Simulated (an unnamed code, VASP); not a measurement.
# B6H10N6O5 in two plane-wave programs

Wanted: the spread between two codes on one cell, functional and k mesh. The cell is taken from a series of runs on this material, whose earlier steps may have relaxed, scaled, displaced or heated it; both programs get it as it stands.

Program: the unnamed code. Level of theory: plane waves, with VASP 6.6.1 beside it; PBEsol. Results are calculated unless marked as measured.

## Step 1: Starting point

The cell holds 135 atoms: 30 B, 30 N, 25 O and 50 H. Its edges and angles: a = 12.500 Å, b = 12.990 Å, c = 16.320 Å, α = 90.0°, β = 90.0°, γ = 90.0°. It derives from BN (1 layer(s) of h-BN, 5 x 3 rectangular cells, a = 2.5 A). Vacuum lies along c.

## Step 2: VASP: single point, PBEsol

A single point takes one fixed geometry, so differences don't come from the geometry; what else differs is listed under the comparison.

Lines of VASP's logs that name or quote its potential files are left out.

Contents of INCAR:

```
SYSTEM = B6H10N6O5
PREC = Accurate
ENCUT = 520
EDIFF = 1E-06
NELM = 120
ISMEAR = -1
SIGMA = 0.025
LREAL = Auto
ALGO = Normal
GGA = PS
NBANDS = 314
LORBIT = 11
LWAVE = .FALSE.
LCHARG = .FALSE.
ISIF = 2
LASPH = .TRUE.
GGA_COMPAT = .FALSE.
EFERMI = MIDGAP
```

Contents of POSCAR:

```
B6H10N6O5
1.0
   12.5000000000      0.0000000000      0.0000000000
    0.0000000000     12.9903800000      0.0000000000
    0.0000000000      0.0000000000     16.3195100000
B N O H
30 30 25 50
Direct
    0.0000000000      0.0000000000      0.0000000000
    0.1000000000      0.1666700000      0.0000000000
    0.0000000000      0.3333300000      0.0000000000
    0.1000000000      0.5000000000      0.0000000000
    0.0000000000      0.6666700000      0.0000000000
    0.1000000000      0.8333300000      0.0000000000
    0.2000000000      0.0000000000      0.0000000000
    0.3000000000      0.1666700000      0.0000000000
    0.2000000000      0.3333300000      0.0000000000
    0.3000000000      0.5000000000      0.0000000000
    0.2000000000      0.6666700000      0.0000000000
    0.3000000000      0.8333300000      0.0000000000
    0.4000000000      0.0000000000      0.0000000000
    0.5000000000      0.1666700000      0.0000000000
    0.4000000000      0.3333300000      0.0000000000
    0.5000000000      0.5000000000      0.0000000000
    0.4000000000      0.6666700000      0.0000000000
    0.5000000000      0.8333300000      0.0000000000
    0.6000000000      0.0000000000      0.0000000000
    0.7000000000      0.1666700000      0.0000000000
    0.6000000000      0.3333300000      0.0000000000
    0.7000000000      0.5000000000      0.0000000000
    0.6000000000      0.6666700000      0.0000000000
    0.7000000000      0.8333300000      0.0000000000
    0.8000000000      0.0000000000      0.0000000000
    0.9000000000      0.1666700000      0.0000000000
    0.8000000000      0.3333300000      0.0000000000
    0.9000000000      0.5000000000      0.0000000000
    0.8000000000      0.6666700000      0.0000000000
    0.9000000000      0.8333300000      0.0000000000
[... 99 atom lines left out ...]
    0.2868200000      0.3090800000      0.3131100000
    0.4148000000      0.3267600000      0.2987900000
    0.9201400000      0.2548500000      0.2895100000
    0.0305800000      0.1890600000      0.2788000000
    0.3978400000      0.6012500000      0.3328300000
    0.4277400000      0.7226500000      0.3205800000
```

Contents of KPOINTS:

```
Automatic mesh
0
Gamma
1 1 1
0 0 0
```

The projector-augmented-wave data sets are B, N, O and H (PBE family, release 64).

On the command line:

```console
$ export OMP_NUM_THREADS=3
$ mpirun -np 1 vasp_gam
```

Numbers of over 12 decimals in the logs are rounded to 6 here.

The log of the run:

```text
[banner, memory and clock lines left out]
running    1 mpi-ranks, on    1 nodes
[...]
Offloading initialized ...    1 GPUs detected
[...]
|                                                                             |
|               ----> ADVICE to this user running VASP <----                  |
|                                                                             |
|     You enforced a specific xc type in the INCAR file but a different       |
|     [... a line on the potential file left out ...]
|     I HOPE YOU KNOW WHAT YOU ARE DOING!                                     |
|                                                                             |

 LDA part: xc-table for (Slater+PW92), standard interpolation
 POSCAR, INCAR and KPOINTS ok, starting setup
[...]
entering main loop
       N       E                     dE             d eps       ncg     rms          rms(c)
DAV:   1     0.428428321664E+04    0.42843E+04   -0.21351E+05   660   0.123E+03
DAV:   2    -0.331986649002E+03   -0.46163E+04   -0.44197E+04   856   0.301E+02
DAV:   3    -0.987633013328E+03   -0.65565E+03   -0.65021E+03   760   0.124E+02
DAV:   4    -0.100842393680E+04   -0.20791E+02   -0.20713E+02   768   0.255E+01
[...]
DAV:  23    -0.915658413116E+03   -0.29919E-04   -0.28468E-06   584   0.195E-03    0.112E-03
DAV:  24    -0.915658417193E+03   -0.40775E-05   -0.59520E-07   520   0.117E-03    0.692E-04
DAV:  25    -0.915658417805E+03   -0.61206E-06   -0.19692E-07   536   0.739E-04
   1 F= -.91565842E+03 E0= -.91565842E+03  d E =0.000000E+00
```

From OUTCAR (step 2):

```text
  FREE ENERGIE OF THE ION-ELECTRON SYSTEM (eV)
  ---------------------------------------------------
  free  energy   TOTEN  =      -915.6584178054 eV

  energy  without entropy=     -915.6584178054  energy(sigma->0) =     -915.65841781
```

## Step 3: unnamed code: single point, PBEsol

The unnamed code runs on its default PAW (the set named soft_2) files.

The same cell, functional, mesh and smearing now go to the unnamed code, which takes its cutoff from its data sets.

Contents of input.yaml:

```yaml
crystal:
  lattice:
    - [12.5, 0.0, 0.0]
    - [0.0, 12.99038, 0.0]
    - [0.0, 0.0, 16.31951]
  atoms:
    - { symbol: B, position: [0.0, 0.0, 0.0] }
    - { symbol: "N", position: [0.1, 0.05556, 0.0] }
    - { symbol: B, position: [0.1, 0.16667, 0.0] }
    - { symbol: "N", position: [0.0, 0.22223, 0.0] }
    - { symbol: B, position: [0.0, 0.33333, 0.0] }
    - { symbol: "N", position: [0.1, 0.38889, 0.0] }
    - { symbol: B, position: [0.1, 0.5, 0.0] }
    - { symbol: "N", position: [0.0, 0.55556, 0.0] }
    - { symbol: B, position: [0.0, 0.66667, 0.0] }
    - { symbol: "N", position: [0.1, 0.72222, 0.0] }
    - { symbol: B, position: [0.1, 0.83333, 0.0] }
    - { symbol: "N", position: [0.0, 0.88889, 0.0] }
    - { symbol: B, position: [0.2, 0.0, 0.0] }
    - { symbol: "N", position: [0.3, 0.05556, 0.0] }
    - { symbol: B, position: [0.3, 0.16667, 0.0] }
    - { symbol: "N", position: [0.2, 0.22223, 0.0] }
    - { symbol: B, position: [0.2, 0.33333, 0.0] }
    - { symbol: "N", position: [0.3, 0.38889, 0.0] }
    - { symbol: B, position: [0.3, 0.5, 0.0] }
    - { symbol: "N", position: [0.2, 0.55556, 0.0] }
    - { symbol: B, position: [0.2, 0.66667, 0.0] }
    - { symbol: "N", position: [0.3, 0.72222, 0.0] }
    - { symbol: B, position: [0.3, 0.83333, 0.0] }
    - { symbol: "N", position: [0.2, 0.88889, 0.0] }
    - { symbol: B, position: [0.4, 0.0, 0.0] }
    - { symbol: "N", position: [0.5, 0.05556, 0.0] }
    - { symbol: B, position: [0.5, 0.16667, 0.0] }
    - { symbol: "N", position: [0.4, 0.22223, 0.0] }
    - { symbol: B, position: [0.4, 0.33333, 0.0] }
    - { symbol: "N", position: [0.5, 0.38889, 0.0] }
    - { symbol: B, position: [0.5, 0.5, 0.0] }
    - { symbol: "N", position: [0.4, 0.55556, 0.0] }
    - { symbol: B, position: [0.4, 0.66667, 0.0] }
    - { symbol: "N", position: [0.5, 0.72222, 0.0] }
    - { symbol: B, position: [0.5, 0.83333, 0.0] }
    - { symbol: "N", position: [0.4, 0.88889, 0.0] }
    - { symbol: B, position: [0.6, 0.0, 0.0] }
    - { symbol: "N", position: [0.7, 0.05556, 0.0] }
    - { symbol: B, position: [0.7, 0.16667, 0.0] }
    - { symbol: "N", position: [0.6, 0.22223, 0.0] }
    - { symbol: B, position: [0.6, 0.33333, 0.0] }
    - { symbol: "N", position: [0.7, 0.38889, 0.0] }
    - { symbol: B, position: [0.7, 0.5, 0.0] }
    - { symbol: "N", position: [0.6, 0.55556, 0.0] }
    - { symbol: B, position: [0.6, 0.66667, 0.0] }
    - { symbol: "N", position: [0.7, 0.72222, 0.0] }
    - { symbol: B, position: [0.7, 0.83333, 0.0] }
    - { symbol: "N", position: [0.6, 0.88889, 0.0] }
    - { symbol: B, position: [0.8, 0.0, 0.0] }
    - { symbol: "N", position: [0.9, 0.05556, 0.0] }
    - { symbol: B, position: [0.9, 0.16667, 0.0] }
    - { symbol: "N", position: [0.8, 0.22223, 0.0] }
    - { symbol: B, position: [0.8, 0.33333, 0.0] }
    - { symbol: "N", position: [0.9, 0.38889, 0.0] }
    - { symbol: B, position: [0.9, 0.5, 0.0] }
    - { symbol: "N", position: [0.8, 0.55556, 0.0] }
    - { symbol: B, position: [0.8, 0.66667, 0.0] }
    - { symbol: "N", position: [0.9, 0.72222, 0.0] }
    - { symbol: B, position: [0.9, 0.83333, 0.0] }
    - { symbol: "N", position: [0.8, 0.88889, 0.0] }
    - { symbol: O, position: [0.92195, 0.91637, 0.33232] }
    - { symbol: H, position: [0.99062, 0.95496, 0.32565] }
    - { symbol: H, position: [0.86097, 0.96615, 0.33404] }
    - { symbol: O, position: [0.71163, 0.48317, 0.52174] }
    - { symbol: H, position: [0.66134, 0.53904, 0.50462] }
    - { symbol: H, position: [0.69271, 0.45934, 0.57817] }
    - { symbol: O, position: [0.67644, 0.56708, 0.29049] }
    - { symbol: H, position: [0.71213, 0.5935, 0.23984] }
    - { symbol: H, position: [0.60724, 0.60423, 0.29887] }
    - { symbol: O, position: [0.62213, 0.84116, 0.51339] }
    - { symbol: H, position: [0.59473, 0.89284, 0.55367] }
    - { symbol: H, position: [0.7018, 0.84648, 0.50978] }
    - { symbol: O, position: [0.06902, 0.15884, 0.47384] }
    - { symbol: H, position: [0.05492, 0.22756, 0.44843] }
    - { symbol: H, position: [0.05004, 0.16121, 0.53334] }
    - { symbol: O, position: [0.18918, 0.75668, 0.42712] }
    - { symbol: H, position: [0.25882, 0.74948, 0.3975] }
    - { symbol: H, position: [0.1794, 0.82986, 0.44461] }
    - { symbol: O, position: [0.28394, 0.52198, 0.35049] }
    - { symbol: H, position: [0.24964, 0.56988, 0.39062] }
    - { symbol: H, position: [0.22757, 0.47952, 0.32314] }
    - { symbol: O, position: [0.91703, 0.57284, 0.33016] }
    - { symbol: H, position: [0.90055, 0.6405, 0.30379] }
    - { symbol: H, position: [0.84886, 0.53889, 0.34743] }
    - { symbol: O, position: [0.11022, 0.04746, 0.31934] }
    - { symbol: H, position: [0.18588, 0.05679, 0.30085] }
    - { symbol: H, position: [0.10287, 0.07186, 0.37718] }
    - { symbol: O, position: [0.09486, 0.43128, 0.313] }
    - { symbol: H, position: [0.05487, 0.36622, 0.30141] }
    - { symbol: H, position: [0.04437, 0.49094, 0.31103] }
    - { symbol: O, position: [0.03621, 0.35562, 0.46317] }
    - { symbol: H, position: [0.07782, 0.38376, 0.41588] }
    - { symbol: H, position: [0.05922, 0.39076, 0.51476] }
    - { symbol: O, position: [0.99041, 0.65249, 0.47126] }
    - { symbol: H, position: [0.95086, 0.6253, 0.42259] }
    - { symbol: H, position: [0.05996, 0.68289, 0.45306] }
    - { symbol: O, position: [0.57209, 0.63616, 0.49723] }
    - { symbol: H, position: [0.52684, 0.64047, 0.44681] }
    - { symbol: H, position: [0.6015, 0.70582, 0.51035] }
    - { symbol: O, position: [0.35443, 0.84512, 0.3253] }
    - { symbol: H, position: [0.42944, 0.8641, 0.34033] }
    - { symbol: H, position: [0.32162, 0.90202, 0.29257] }
    - { symbol: O, position: [0.54721, 0.89685, 0.37061] }
    - { symbol: H, position: [0.5631, 0.85525, 0.4207] }
    - { symbol: H, position: [0.60651, 0.9471, 0.36103] }
    - { symbol: O, position: [0.80166, 0.75728, 0.30093] }
    - { symbol: H, position: [0.75431, 0.77864, 0.25456] }
    - { symbol: H, position: [0.86098, 0.80831, 0.30727] }
    - { symbol: O, position: [0.83218, 0.38099, 0.41161] }
    - { symbol: H, position: [0.79834, 0.42498, 0.4547] }
    - { symbol: H, position: [0.91095, 0.37659, 0.4217] }
    - { symbol: O, position: [0.7602, 0.25306, 0.30033] }
    - { symbol: H, position: [0.68879, 0.2836, 0.28723] }
    - { symbol: H, position: [0.79666, 0.29606, 0.3428] }
    - { symbol: O, position: [0.85006, 0.84181, 0.49845] }
    - { symbol: H, position: [0.89241, 0.77766, 0.50822] }
    - { symbol: H, position: [0.89073, 0.88845, 0.46096] }
    - { symbol: O, position: [0.73888, 0.04107, 0.29527] }
    - { symbol: H, position: [0.75922, 0.02516, 0.23738] }
    - { symbol: H, position: [0.74372, 0.117, 0.30466] }
    - { symbol: O, position: [0.52784, 0.39512, 0.32723] }
    - { symbol: H, position: [0.50944, 0.43225, 0.37902] }
    - { symbol: H, position: [0.57321, 0.44043, 0.29193] }
    - { symbol: O, position: [0.3382, 0.0626, 0.29651] }
    - { symbol: H, position: [0.34727, 0.1366, 0.28113] }
    - { symbol: H, position: [0.38423, 0.04658, 0.34498] }
    - { symbol: O, position: [0.35312, 0.2796, 0.28812] }
    - { symbol: H, position: [0.28682, 0.30908, 0.31311] }
    - { symbol: H, position: [0.4148, 0.32676, 0.29879] }
    - { symbol: O, position: [0.99985, 0.25741, 0.29433] }
    - { symbol: H, position: [0.92014, 0.25485, 0.28951] }
    - { symbol: H, position: [0.03058, 0.18906, 0.2788] }
    - { symbol: O, position: [0.45766, 0.65223, 0.32996] }
    - { symbol: H, position: [0.39784, 0.60125, 0.33283] }
    - { symbol: H, position: [0.42774, 0.72265, 0.32058] }
kpoints:
  mp_grid: { grid: [1, 1, 1] }
hamiltonian:
  xc: pbesol
scf:
  occupations: { method: fermi_dirac, width: 0.025 }
output:
  forces: true
  eigenvalues: true
```

On the command line:

```console
$ dft run input.yaml --threads 4 --pin off --max-ram 8192MiB --backend cpu --events-out ev --progress --plain --runs-dir out
```

The log of the run:

```text
Engine: dft, x86_64-unknown-linux-gnu
Pseudopotentials: kind: paw
Pseudopotential: B, paw, valence charge 3, recommended cutoff 420 eV (normal), B.paw
Pseudopotential: N, paw, valence charge 5, recommended cutoff 420 eV (normal), N.paw
Pseudopotential: O, paw, valence charge 6, recommended cutoff 420 eV (normal), O.paw
Pseudopotential: H, paw, valence charge 1, recommended cutoff 420 eV (normal), H.paw
Functional definition: PBEsol
  exchange = pbesol_x
  correlation = pbesol_c
Crystal: 135 atoms, lattice volume = 2649.958 Å³
Basis set: ecut = 420 eV, 51841 PW (Γ), exchange–correlation on 180×180×240 points (8 copies of the dense FFT grid, shifted against one another)
Bands: 355, of which v1, the nominal top of the filled ones, is band 220 counted from 1 (219 counted from 0)
Symmetry: 1 space group operations
Space group: P1 (ITA 1), of the structure as read, at distance tolerance 1.4e-4 Å
k-points: 1
Non-local potential: B, projectors of the file, l = 0: 2, l = 1: 2, l = 2: 1
Non-local potential: N, projectors of the file, l = 0: 2, l = 1: 2, l = 2: 1
Non-local potential: O, projectors of the file, l = 0: 2, l = 1: 2, l = 2: 1
Non-local potential: H, projectors of the file, l = 0: 2, l = 1: 1
PAW form: soft (Blöchl's): semilocal exchange-correlation on the pseudo side does not see the compensation charge
PAW frozen core: B, regenerated for the run's functional, and the local potential with it (the file was generated under x = pbe(κ = 0.804, μ = 0.219515), c = pbe(β = 0.066725))
PAW frozen core: N, regenerated for the run's functional, and the local potential with it (the file was generated under x = pbe(κ = 0.804, μ = 0.219515), c = pbe(β = 0.066725))
PAW frozen core: O, regenerated for the run's functional, and the local potential with it (the file was generated under x = pbe(κ = 0.804, μ = 0.219515), c = pbe(β = 0.066725))
PAW one-centre angular grid: B, 110 points (default); XC on 64 Gauss nodes
PAW one-centre angular grid: N, 110 points (default); XC on 64 Gauss nodes
PAW one-centre angular grid: O, 110 points (default); XC on 64 Gauss nodes
PAW one-centre angular grid: H, 110 points (default); XC on 64 Gauss nodes
Initial density: superposition of atomic densities (neutral atoms: chi_scale 0, normalization atom), corrected by the library's trained network
Initial wavefunctions: pseudopotential atomic-orbital guess
Functional: x = pbesol(κ = 0.804, μ = 0.123457), c = pbesol(β = 0.046)
SCF iter   1: F=—  HF=-30825.845527 eV  |F-HF|=—  |Δ(HF+E_count)|=         —  Δρ=5.07e-3  dr2=5.78e-1  ethr=1.77e-3  ⟨swp⟩=6.0  Hψ=1571  notcnv=0  defer=87
preconditioner: auto → Resta (q_TF=auto, 2.023 Å⁻¹)  ε∞=2.0  [insulator: Δε(μ)=3.741 eV  Ē_g=15.348 eV  σ=0.025 eV  W_gap=1.00  n_scr=362 (ndim 8)  ℏωp=15.1 eV  f_vac=0.540  D(μ)=0.00/eV (n_scr^D=0)  ε∞_Penn≈2.0  vacuum switching on, ρ_ref=1.7e-2 e/Å³]
SCF iter   2: F=—  HF=-30825.722697 eV  |F-HF|=—  |Δ(HF+E_count)|=   1.23e-1  Δρ=1.62e-3  dr2=5.68e-2  ethr=1.31e-4  ⟨swp⟩=3.0  Hψ=586  notcnv=0  defer=126
SCF iter   3: F=—  HF=-30825.721649 eV  |F-HF|=—  |Δ(HF+E_count)|=   1.05e-3  Δρ=7.40e-4  dr2=1.09e-2  ethr=1.29e-5  ⟨swp⟩=6.0  Hψ=461  notcnv=0  defer=26
automatic band count: iteration 3 solves 255 bands in place of 355: the levels show a gap, and the empty bands left out lie too high to hold charge; the band table lists the bands solved (type scf.n_extra_bands for more)
SCF iter   4: F=—  HF=-30825.725036 eV  |F-HF|=—  |Δ(HF+E_count)|=   3.39e-3  Δρ=2.02e-4  dr2=7.95e-4  ethr=2.48e-6  ⟨swp⟩=2.0  Hψ=501  notcnv=0  defer=28
SCF iter   5: F=—  HF=-30825.725168 eV  |F-HF|=—  |Δ(HF+E_count)|=   1.32e-4  Δρ=7.47e-5  dr2=1.04e-4  ethr=1.81e-7  ⟨swp⟩=3.0  Hψ=481  notcnv=0  defer=28
SCF iter   6: F=—  HF=-30825.725174 eV  |F-HF|=—  |Δ(HF+E_count)|=   5.29e-6  Δρ=1.90e-5  dr2=6.72e-6  ethr=2.36e-8  ⟨swp⟩=3.0  Hψ=473  notcnv=0  defer=28
SCF iter   7: F=—  HF=-30825.727495 eV  |F-HF|=—  |Δ(HF+E_count)|=   2.32e-3  Δρ=8.37e-6  dr2=1.32e-6  ethr=1.53e-9  ⟨swp⟩=3.0  Hψ=503  notcnv=0  defer=28
SCF iter   8: F=-30825.727496 eV  HF=-30825.727496 eV  |F-HF|=1.03e-7  |Δ(HF+E_count)|=   4.52e-7  Δρ=1.55e-6  dr2=4.00e-8  ethr=2.27e-11  ⟨swp⟩=13.0  Hψ=1415  notcnv=0
SCF 1 converged in 8 iterations: F = -30825.727496 eV  dr2 = 4.00e-8
  greatest PAW one-centre occupation: 0.864 electrons in one spin orbital (limit 2), on the O atom at site 105 (counted from 0), in its partial waves of l = 0
SCF converged after 8 iterations
Free energy (F): -30825.727496 eV
Harris-Foulkes:  -30825.727496 eV  (|F-HF|=1.03e-7)
Internal energy: -30825.727496 eV  (E = F + TS)
E sigma→0 (E₀):  -30825.727496 eV
Fermi energy:    -0.712013 eV
--- Per-component energies (eV) ---
  E_band       = -4388.177229
  E_kinetic    = 10506.854373
  E_local      = -74452.201799  (includes V_loc(G=0)·N_el)
  E_nonlocal   = 3034.312157
[...]
atom  19  B     -0.01667776     0.00345871     0.02672502
  atom  20  N     -0.01331616    -0.01318705    -0.02069680
  atom  21  B      0.01784392    -0.00683483     0.01558009
  atom  22  N      0.01324616    -0.00441491    -0.01966407
  atom  23  B     -0.00540400    -0.00578685     0.01744104
  atom  24  N     -0.01784701    -0.01199458    -0.01077675
  atom  25  B     -0.03325687     0.01512212     0.02875948
  atom  26  N      0.05694248    -0.03806645    -0.02004777
  atom  27  B     -0.06567553     0.03780467     0.01842782
  atom  28  N      0.03362573    -0.04359910    -0.03546517
  atom  29  B     -0.05287076     0.02450394     0.03974396
  atom  30  N      0.05187801    -0.01866493    -0.01216489
  atom  31  B     -0.07518702     0.01218419     0.01079889
  atom  32  N      0.04332901    -0.01354592    -0.02084756
  atom  33  B     -0.04906901    -0.00506778     0.02213922
  atom  34  N      0.06291369    -0.00591645    -0.00799531
  atom  35  B     -0.07625088     0.00711525     0.01216120
  atom  36  N      0.03790745    -0.01952777    -0.02144589
  atom  37  B     -0.08374795     0.03502089    -0.00495828
  atom  38  N      0.02979813    -0.04704861     0.03917370
  atom  39  B     -0.01613345     0.08742384    -0.00724473
  atom  40  N      0.04426708    -0.04448632    -0.00298758
  atom  41  B     -0.04309529     0.04410285     0.00022632
  atom  42  N      0.00833823    -0.01519494     0.00092066
[...]
atom 128  H      1.34900111    -0.28969057    -0.48900758
  atom 129  H     -0.27250137     0.01830578     0.12639608
  atom 130  O     -0.57614573    -0.74145332    -0.22423388
  atom 131  H      0.88449052    -0.23870373    -0.25221282
  atom 132  H     -0.41721510     0.55269772     0.39045029
  atom 133  O      0.26893172     0.02378832     0.37670109
  atom 134  H      0.01498902     0.39476070    -0.32557085
  atom 135  H     -0.18535517    -0.80253334    -0.13118135
  max |Σ_I F_I| component: 4.16e-4 eV/Å
--- Band table (eV) ---
  k-point 0: bands = [... 216 lower, -3.0011, -2.8761, -2.7807, -2.7798, 1.3386, 2.1087, 2.1281, 2.1808, ... 31 higher]
```

Elapsed: 9.6 s, on 4 threads of Intel Xeon 6975P-C (Granite Rapids), shared host; peak memory 3 GiB.

In the SCF lines HF is the Harris–Foulkes energy and dr2 the Hartree energy of the density residual, in eV; the loop may stop once dr2 is under the threshold and the program's other checks hold. Hψ counts applications of the Hamiltonian.

(Part 1 of 2 ends here.)

[Lines on the potential files, build, host, timing and source positions are cut from VASP's logs without a mark.]

[Logs are printed without paths, hosts, clocks, repeated set-up lines and the standing remarks that a program may print on its own settings, such as how far it seeks lower states.]

[Hosts, paths, dates, database ids (printed as entryN), source tags and the programs' standing remarks are cut or masked in the printed files.]

[VASP runs that did not converge can be left out without a line of their own.]
